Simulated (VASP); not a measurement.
# V in VASP: a series of runs, part 2 of 2

VASP 6.6.1.

## 3. Single point, PBE, collinear spin, antiferromagnetic start

INCAR

```
PREC = Accurate
ENCUT = 520
EDIFF = 1E-7
ISMEAR = -1
SIGMA = 0.1
LREAL = F
LASPH = T
NELM = 150
ALGO = Normal
ISIF = 2
LWAVE = F
LCHARG = T
ISPIN = 2
MAGMOM = 2.4 -2.4
LORBIT = 11
LMAXMIX = 4
GGA = PE
LELF = T
LVHAR = T
NBANDS = 24
```

KPOINTS

```
regular mesh
0
Gamma
  1 1 9
```

POSCAR

```
V
1.0
   12.0000000000      0.0000000000      0.0000000000
    0.0000000000     12.0000000000      0.0000000000
    0.0000000000      0.0000000000      4.9320000000
V
2
Direct
    0.5000000000      0.5000000000      0.0000000000
    0.5000000000      0.5000000000      0.5000000000
```

Potentials or basis: VASP PAW PBE potentials, release 64 (V_sv).

The run is started by

```bash
cat potpaw_PBE.64/V_sv/POTCAR > POTCAR
mpirun -np 1 vasp_std > vasp.out
```

OUTCAR:

```text
PREC = Accurate
   ENCUT = 520
   EDIFF = 1E-7
   ISMEAR = -1
   LREAL = F
   LASPH = T
   NELM = 150
   ISIF = 2
   ISPIN = 2
   LORBIT = 11
   GGA = PE

 ion  position               nearest neighbor table
   1  0.500  0.500  0.000-   2 2.47   2 2.47
   2  0.500  0.500  0.500-   1 2.47   1 2.47

  LATTYP: Found a simple tetragonal cell.
 ALAT       =    12.0000000000
 C/A-ratio  =     0.4110000000

  Lattice vectors:

 A1 = (  12.0000000000,   0.0000000000,   0.0000000000)
 A2 = (   0.0000000000,  12.0000000000,   0.0000000000)
 A3 = (   0.0000000000,   0.0000000000,   4.9320000000)

Analysis of symmetry for initial positions (statically):
=====================================================================
 Subroutine PRICEL returns following result:

  LATTYP: Found a simple tetragonal cell.
 ALAT       =    12.0000000000
 C/A-ratio  =     0.2055000000
[... 12 lines left out ...]
 Subroutine GETGRP returns: Found 16 space group operations
 (whereof 16 operations were pure point group operations)
 out of a pool of 16 trial point group operations.

The static configuration has the point symmetry D_4h.

Analysis of symmetry for dynamics (positions and initial velocities):
=====================================================================
 Subroutine PRICEL returns following result:

  LATTYP: Found a simple tetragonal cell.
 ALAT       =    12.0000000000
 C/A-ratio  =     0.2055000000
[... 12 lines left out ...]
 Subroutine GETGRP returns: Found 16 space group operations
 (whereof 16 operations were pure point group operations)
 out of a pool of 16 trial point group operations.

The dynamic configuration has the point symmetry D_4h.

Analysis of structural, dynamic, and magnetic symmetry:
=====================================================================
 Subroutine PRICEL returns following result:

  LATTYP: Found a simple tetragonal cell.
 ALAT       =    12.0000000000
[... 136 lines left out ...]

 Free energy of the ion-electron system (eV)
  ---------------------------------------------------
  ext. energy  EPLUGINS =         0.00000000
  ---------------------------------------------------
  free energy    TOTEN  =       -10.03727262 eV

  energy without entropy =       -9.68208569  energy(sigma->0) =       -9.85967916

 E-fermi :  -3.1882     XC(G=0):  -1.5844

 val. band max:       -3.1913553145   @ k =   0.0000   0.0000   0.4444
 cond. band min:      -3.1316531010   @ k =   0.0000   0.0000   0.4444
 fundamental gap:      0.0597022135
 Fermi energy:        -3.1882389402

 spin component 1

 k-point     1 :       0.0000    0.0000    0.0000
  band No.  band energies     occupation
      1     -67.4737      1.00000
      2     -64.9735      1.00000
      3     -41.5010      1.00000
      4     -41.5010      1.00000
      5     -41.2944      1.00000
      6     -38.9973      1.00000
[... 124 lines left out ...]
     23       1.2489      0.00000
     24       1.2489      0.00000
 Fermi energy:        -3.1882389402

 spin component 2

 k-point     1 :       0.0000    0.0000    0.0000
  band No.  band energies     occupation
      1     -67.4737      1.00000
      2     -64.9735      1.00000
      3     -41.5010      1.00000
      4     -41.5010      1.00000
      5     -41.2944      1.00000
      6     -38.9973      1.00000
[... 124 lines left out ...]
     23       1.2489      0.00000
     24       1.2489      0.00000

------------------------ aborting loop because EDIFF is reached ----------------------------------------

  FORCE on cell =-STRESS in cart. coord.  units (eV):
  Direction    XX          YY          ZZ          XY          YZ          ZX
  --------------------------------------------------------------------------------------
  -------------------------------------------------------------------------------------
  Total       -0.0237629     -0.0237629     -2.5263835     -0.0000000      0.0000000      0.0000000
  in kB       -0.0536074     -0.0536074     -5.6993365     -0.0000000      0.0000000      0.0000000
  external PRESSURE =      -1.9355171 kB  Pullay stress =       0.0000000 kB

 VOLUME and BASIS-vectors are now :
 -----------------------------------------------------------------------------
  energy-cutoff  :      520.00
  volume of cell :      710.21
      direct lattice vectors                 reciprocal lattice vectors
    12.000000000  0.000000000  0.000000000     0.083333333  0.000000000  0.000000000
     0.000000000 12.000000000  0.000000000     0.000000000  0.083333333  0.000000000
     0.000000000  0.000000000  4.932000000     0.000000000  0.000000000  0.202757502

 POSITION                                       TOTAL-FORCE (eV/Angst)
 -----------------------------------------------------------------------------------
      6.00000      6.00000      0.00000         0.000000      0.000000      0.000000
      6.00000      6.00000      2.46600         0.000000      0.000000      0.000000
 -----------------------------------------------------------------------------------
    total drift:                                0.000000     -0.000000     -0.000000

  FREE ENERGIE OF THE ION-ELECTRON SYSTEM (eV)
  ---------------------------------------------------
  free  energy   TOTEN  =       -10.0372726250 eV

  energy  without entropy=       -9.6820856932  energy(sigma->0) =       -9.85967916

 total charge

# of ion       s       p       d       tot
------------------------------------------
    1        2.295   5.991   3.219  11.505
    2        2.295   5.991   3.219  11.505
--------------------------------------------------
tot          4.591  11.982   6.438  23.011

 magnetization (x)

# of ion       s       p       d       tot
------------------------------------------
    1        0.101  -0.019   2.517   2.599
    2       -0.101   0.019  -2.517  -2.599
--------------------------------------------------
tot          0.000   0.000   0.000   0.000
```

OSZICAR:

```text
N       E                     dE             d eps       ncg     rms          rms(c)
DAV:   1     0.126983399977E+03    0.12698E+03   -0.13193E+04   728   0.701E+02
[... 23 lines left out ...]
DAV:  25    -0.100372304305E+02   -0.54749E-04   -0.25337E-05   480   0.243E-02    0.341E-03
DAV:  26    -0.100372628394E+02   -0.32409E-04   -0.53556E-06   400   0.898E-03    0.403E-03
DAV:  27    -0.100372711658E+02   -0.83264E-05   -0.27224E-06   400   0.792E-03    0.446E-04
DAV:  28    -0.100372722297E+02   -0.10639E-05   -0.41279E-07   448   0.288E-03    0.375E-04
DAV:  29    -0.100372723804E+02   -0.15063E-06   -0.57911E-08   408   0.132E-03    0.252E-04
DAV:  30    -0.100372725405E+02   -0.16019E-06   -0.19455E-08   384   0.765E-04    0.682E-05
DAV:  31    -0.100372726250E+02   -0.84419E-07   -0.77551E-09   384   0.469E-04
   1 F= -.10037273E+02 E0= -.98596792E+01  d E =-.355187E+00  mag=    -0.0000
```

stdout:

```text
POSCAR found type information on POSCAR V
 POSCAR found :  1 types and       2 ions
 scaLAPACK will be used
 LDA part: xc-table for (Slater+PW92), standard interpolation
 POSCAR, INCAR and KPOINTS ok, starting setup
 FFT: planning ... GRIDC
 FFT: planning ... GRID_SOFT
 FFT: planning ... GRID
 WAVECAR not read
 entering main loop
```

Run time: 4.6 min. Hardware: 1 thread of Intel Xeon 6975P-C (Granite Rapids), shared host; peak memory 0.93 GiB.

What came out:

| Property | Result |
| --- | --- |
| Free energy | -10.0373 eV |
| Band gap on the k mesh | zero (filled and empty bands overlap) |
| Net moment | 0.00 μB per cell |
| Site moments | V +2.60, -2.60 μB |
| Valence electrons inside the program's atomic spheres | V 11.51 |
